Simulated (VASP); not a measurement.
# NdN (F-43m) in VASP: notebook

Runs on NdN. Level: PBE. Tasks: single point.

Program: VASP 6.6.1. These are calculated values, not measurements. Logs are shortened: lines on timing, memory, paths and dates and some standing lists are left out, and cuts for length are marked.

## (1) The cell of the first run

Symmetry: F-43m, No. 216, cubic system. The conventional cell has a = 5.510 Å, b = 5.510 Å, c = 5.510 Å, α = 90.00°, β = 90.00°, γ = 90.00°. Within 3.2 Å of Nd (site symmetry -43m) lie 4 N at 2.39 Å. N (site symmetry -43m) has 4 Nd at 2.39 Å within 3.2 Å.

The cell was generated, and may not be a known phase.

## (2) Single point, PBE

Input file INCAR:

```
SYSTEM = NdN
PREC     = Accurate       ! precision mode
ENCUT    = 600            ! plane-wave cutoff, eV
EDIFF    = 1E-6           ! SCF threshold, eV
ISMEAR   = 0              ! smearing method
SIGMA    = 0.1            ! smearing width, eV
LREAL    = .False.        ! projectors in reciprocal space
LASPH    = .True.         ! aspherical terms in the spheres
NELM     = 200            ! most SCF steps
ALGO     = Normal         ! electronic algorithm
ISIF     = 2              ! what is computed and relaxed
LWAVE    = .False.        ! write WAVECAR
LCHARG   = .False.        ! write CHGCAR
GGA      = PE             ! functional
NBANDS   = 15             ! bands
GGA_COMPAT= .False.      
LMAXMIX  = 6              ! l up to which the mixer works
```

Input file KPOINTS:

```
regular mesh
0
Gamma
  6 6 6
  0 0 0
```

Input file POSCAR:

```
NdN
1.0
    0.0000000000      2.7547976959      2.7547976959
    2.7547976959      0.0000000000      2.7547976959
    2.7547976959      2.7547976959      0.0000000000
Nd N
1 1
Direct
    0.0000000000      0.0000000000      0.0000000000
    0.7500000000      0.7500000000      0.7500000000
```

Potentials or basis: VASP PAW PBE potentials, release 64 (Nd_3, N), 4f in core.

Run with:

```bash
$ cat potpaw_PBE.64/Nd_3/POTCAR potpaw_PBE.64/N/POTCAR > POTCAR
$ mpirun -np 1 vasp_std > vasp.out
```

OUTCAR:

```text
SYSTEM = NdN
   PREC = Accurate
   ENCUT = 600
   EDIFF = 1E-6
   ISMEAR = 0
   LREAL = .False.
   LASPH = .True.
   NELM = 200
   ISIF = 2
   GGA = PE

 ion  position               nearest neighbor table
   1  0.000  0.000  0.000-   2 2.39   2 2.39   2 2.39   2 2.39
   2  0.750  0.750  0.750-   1 2.39   1 2.39   1 2.39   1 2.39

  LATTYP: Found a face centered cubic cell.
 ALAT       =     5.5095953918

  Lattice vectors:

 A1 = (   0.0000000000,   2.7547976959,   2.7547976959)
 A2 = (   2.7547976959,   0.0000000000,   2.7547976959)
 A3 = (   2.7547976959,   2.7547976959,   0.0000000000)

Analysis of symmetry for initial positions (statically):
=====================================================================
 Subroutine PRICEL returns:
 Original cell was already a primitive cell.

 Routine SETGRP: Setting up the symmetry group for a
 face centered cubic supercell.

 Subroutine GETGRP returns: Found 24 space group operations
 (whereof 24 operations were pure point group operations)
 out of a pool of 48 trial point group operations.

The static configuration has the point symmetry T_d .

Analysis of symmetry for dynamics (positions and initial velocities):
=====================================================================
 Subroutine PRICEL returns:
 Original cell was already a primitive cell.

 Routine SETGRP: Setting up the symmetry group for a
 face centered cubic supercell.

 Subroutine GETGRP returns: Found 24 space group operations
 (whereof 24 operations were pure point group operations)
 out of a pool of 48 trial point group operations.

The dynamic configuration has the point symmetry T_d .

 Subroutine INISYM returns: Found 24 space group operations
 (whereof 24 operations are pure point group operations),
 and found     1 'primitive' translations

----------------------------------------------------------------------------------------

                                     Primitive cell

  volume of cell :      41.8118

  direct lattice vectors                    reciprocal lattice vectors
     0.000000000  2.754797696  2.754797696    -0.181501531  0.181501531  0.181501531
     2.754797696  0.000000000  2.754797696     0.181501531 -0.181501531  0.181501531
     2.754797696  2.754797696  0.000000000     0.181501531  0.181501531 -0.181501531

  length of vectors
     3.895872263  3.895872263  3.895872263     0.314369874  0.314369874  0.314369874

  position of ions in fractional coordinates (direct lattice)
     0.000000000  0.000000000  0.000000000
     0.750000000  0.750000000  0.750000000

  ion indices of the primitive-cell ions
   primitive index   ion index
                 1           1
                 2           2

----------------------------------------------------------------------------------------

 KPOINTS: regular mesh

Automatic generation of k-mesh.
 Grid dimensions read from file:
 generate k-points for:    6    6    6

 Generating k-lattice:

  Cartesian coordinates                     Fractional coordinates (reciprocal lattice)
    -0.030250255  0.030250255  0.030250255     0.166666667  0.000000000  0.000000000
     0.030250255 -0.030250255  0.030250255     0.000000000  0.166666667  0.000000000
     0.030250255  0.030250255 -0.030250255     0.000000000  0.000000000  0.166666667

  Length of vectors
     0.052394979  0.052394979  0.052394979

  Shift w.r.t. Gamma in fractional coordinates (k-lattice)
     0.000000000  0.000000000  0.000000000

 Subroutine IBZKPT returns following result:
 ===========================================

 Found     16 irreducible k-points:

 Following reciprocal coordinates:
            Coordinates               Weight
  0.000000  0.000000  0.000000      1.000000
  0.166667  0.000000  0.000000      8.000000
  0.333333  0.000000  0.000000      8.000000
  0.500000  0.000000  0.000000      4.000000
  0.166667  0.166667  0.000000      6.000000
  0.333333  0.166667  0.000000     24.000000
[... 8 lines left out ...]
 -0.333333  0.333333  0.166667     24.000000
 -0.333333  0.500000  0.166667     12.000000
   k-points           NKPTS =     16   k-points in BZ     NKDIM =     16   number of bands    NBANDS=     15
   number of dos      NEDOS =    301   number of ions     NIONS =      2
   total plane-waves  NPLWV =  32768
   dimension x,y,z NGX =    32 NGY =   32 NGZ =   32
   dimension x,y,z NGXF=    64 NGYF=   64 NGZF=   64
   ions per type =               1   1
   NGX,Y,Z   is equivalent  to a cutoff of  13.66, 13.66, 13.66 a.u.
   NGXF,Y,Z  is equivalent  to a cutoff of  27.31, 27.31, 27.31 a.u.
 SYSTEM =  NdN
   PREC   = accura    normal or accurate (medium, high low for compatibility)
   ISTART =      0    job   : 0-new  1-cont  2-samecut
   ICHARG =      2    charge: 1-file 2-atom 10-const
   ISPIN  =      1    spin polarized calculation?
   LNONCOLLINEAR =      F non collinear calculations
   LSORBIT =      F    spin-orbit coupling
   LASPH  =      T    aspherical Exc in radial PAW
   ENCUT  =  600.0 eV  44.10 Ry    6.64 a.u.   7.78  7.78  7.78*2*pi/ulx,y,z
   NELM   =    200;   NELMIN=  2; NELMDL= -5     # of ELM steps
   EDIFF  = 0.1E-05   stopping-criterion for ELM
   LREAL  =      F    real-space projection
   EDIFFG = 0.1E-04   stopping-criterion for IOM
   NSW    =      0    number of steps for IOM
   IBRION =     -1    ionic relax: 0-MD 1-quasi-New 2-CG
   NFREE  =      0    steps in history (QN), initial steepest desc. (CG)
   ISIF   =      2    stress and relaxation
   ISYM   =      2    0-nonsym 1-usesym 2-fastsym
   POTIM  = 0.5000    time-step for ionic-motion
   TEBEG  =    0.0;   TEEND  =   0.0 temperature during run
   PSTRESS=    0.0 pullay stress
   NELECT =      16.0000    total number of electrons
   NUPDOWN=      -1.0000    fix difference up-down
   EMIN   =  10.00;   EMAX   =-10.00  energy-range for DOS
   EFERMI =   0.00;   METHOD = LEGACY
   ISMEAR =     0;   SIGMA  =   0.10  broadening in eV -4-tet -1-fermi 0-gaus
   EFERMI_NEDOS =   21; number of points for ismear=-14 and -15
   IALGO  =     38    algorithm
   IMIX   =      4    mixing-type and parameters
     AMIX     =   0.40;   BMIX     =  1.00
     AMIX_MAG =   1.60;   BMIX_MAG =  1.00
  volume/ion in A,a.u.               =      20.91       141.08
  Fermi-wavevector in a.u.,A,eV,Ry     =   1.188544  2.246022 19.220078  1.412636
  Thomas-Fermi vector in A             =   2.324671
   LORBIT       =      0    0 simple, 1 ext, 2 COOP (PROOUT), +10 PAW based schemes
   GGA     = PE    functional components
   LHFCALC =     F    Hartree Fock is set to
   AEXX    =    0.0000 exact exchange contribution
   IVDW    =     0    specifies the selected vdW correction
   LEPSILON=     F    determine dielectric tensor
   LRPA    =     F    only Hartree local field effects (RPA)
 non-spin polarized calculation
 Gauss-broadening in eV      SIGMA  =   0.10
  energy-cutoff  :      600.00
  volume of cell :       41.81
 maximum number of plane-waves:      1411
   NGX = 15   NGY = 15   NGZ = 15

 number of electron      16.0000001 magnetization

 Free energy of the ion-electron system (eV)
  ---------------------------------------------------
  ext. energy  EPLUGINS =         0.00000000
  ---------------------------------------------------
  free energy    TOTEN  =       -15.49773829 eV

  energy without entropy =      -15.49773829  energy(sigma->0) =      -15.49773829

 E-fermi :   2.7753     XC(G=0):  -9.7413

 val. band max:        2.2918961318   @ k =   0.5000   0.5000   0.0000
 cond. band min:       3.9009484751   @ k =   0.0000   0.0000   0.0000
 fundamental gap:      1.6090523432
 Fermi energy:         2.7753394277

 k-point     1 :       0.0000    0.0000    0.0000
  band No.  band energies     occupation
      1     -33.7603      2.00000
      2     -14.6696      2.00000
      3     -14.6696      2.00000
      4     -14.6696      2.00000
      5      -9.4515      2.00000
      6       0.4339      2.00000
      7       0.4339      2.00000
      8       0.4339      2.00000
      9       3.9009      0.00000
     10       7.1724      0.00000
     11       7.1724      0.00000
     12      10.0944      0.00000
     13      10.0944      0.00000
     14      10.0944      0.00000
     15      15.7083      0.00000

 k-point     2 :       0.1667    0.0000    0.0000
  band No.  band energies     occupation
      1     -33.7413      2.00000
      2     -14.9852      2.00000
      3     -14.6997      2.00000
      4     -14.6997      2.00000
      5      -9.1649      2.00000
      6       0.2942      2.00000
      7       0.6063      2.00000
      8       0.6063      2.00000
      9       4.9347      0.00000
     10       6.8182      0.00000
     11       6.8182      0.00000
     12       9.5300      0.00000
     13      10.6722      0.00000
     14      10.6722      0.00000
     15      13.9467      0.00000

 k-point     3 :       0.3333    0.0000    0.0000
  band No.  band energies     occupation
      1     -33.7029      2.00000
      2     -15.5225      2.00000
      3     -14.7587      2.00000
      4     -14.7587      2.00000
      5      -8.7503      2.00000
      6       0.6999      2.00000
      7       0.8876      2.00000
      8       0.8876      2.00000
      9       6.0653      0.00000
     10       6.9075      0.00000
     11       6.9075      0.00000
     12       8.9397      0.00000
     13      10.5306      0.00000
     14      10.5306      0.00000
     15      12.2657      0.00000
[... 199 lines left out ...]
 k-point    15 :      -0.3333    0.3333    0.1667
  band No.  band energies     occupation
      1     -33.6645      2.00000
      2     -15.6577      2.00000
      3     -15.1291      2.00000
      4     -14.9088      2.00000
      5      -8.3035      2.00000
      6       0.8264      2.00000
      7       1.0809      2.00000
      8       2.0128      2.00000
      9       4.6504      0.00000
     10       6.3573      0.00000
     11       7.8504      0.00000
     12      10.0441      0.00000
     13      10.5030      0.00000
     14      11.8857      0.00000
     15      13.8007      0.00000

 k-point    16 :      -0.3333    0.5000    0.1667
  band No.  band energies     occupation
      1     -33.6582      2.00000
      2     -15.7043      2.00000
      3     -15.1028      2.00000
      4     -14.9825      2.00000
      5      -8.2501      2.00000
      6       0.2982      2.00000
      7       1.6878      2.00000
      8       2.2139      2.00000
      9       4.4565      0.00000
     10       6.2399      0.00000
     11       8.3541      0.00000
     12       9.5262      0.00000
     13      10.7483      0.00000
     14      13.6818      0.00000
     15      14.0407      0.00000

------------------------ aborting loop because EDIFF is reached ----------------------------------------

  FORCE on cell =-STRESS in cart. coord.  units (eV):
  Direction    XX          YY          ZZ          XY          YZ          ZX
  --------------------------------------------------------------------------------------
  -------------------------------------------------------------------------------------
  Total        0.0478785      0.0478785      0.0478785      0.0000000     -0.0000000     -0.0000000
  in kB        1.8346431      1.8346431      1.8346431      0.0000000     -0.0000000     -0.0000000
  external PRESSURE =       1.8346431 kB  Pullay stress =       0.0000000 kB

 VOLUME and BASIS-vectors are now :
 -----------------------------------------------------------------------------
  energy-cutoff  :      600.00
  volume of cell :       41.81
      direct lattice vectors                 reciprocal lattice vectors
     0.000000000  2.754797696  2.754797696    -0.181501531  0.181501531  0.181501531
     2.754797696  0.000000000  2.754797696     0.181501531 -0.181501531  0.181501531
     2.754797696  2.754797696  0.000000000     0.181501531  0.181501531 -0.181501531

 POSITION                                       TOTAL-FORCE (eV/Angst)
 -----------------------------------------------------------------------------------
      0.00000      0.00000      0.00000         0.000000      0.000000      0.000000
      4.13220      4.13220      4.13220        -0.000000     -0.000000     -0.000000
 -----------------------------------------------------------------------------------
    total drift:                                0.000000      0.000000      0.000000

  FREE ENERGIE OF THE ION-ELECTRON SYSTEM (eV)
  ---------------------------------------------------
  free  energy   TOTEN  =       -15.4977382940 eV

  energy  without entropy=      -15.4977382940  energy(sigma->0) =      -15.49773829
```

Run time: 26 s. Hardware: 1 thread of Intel Xeon 8259CL, shared host; peak memory 0.15 GiB.

What came out:

```
Free energy            : -15.4977 eV
Pressure               : 0.2 GPa
Band gap on the k mesh : 1.61 eV (least direct gap 2.18 eV)
```

Caveat: spin-orbit coupling is left out, which moves the levels of the heavy elements; the 4f electrons are frozen in the core, so they carry no moment and show no levels.

[end of part 1 of 2]
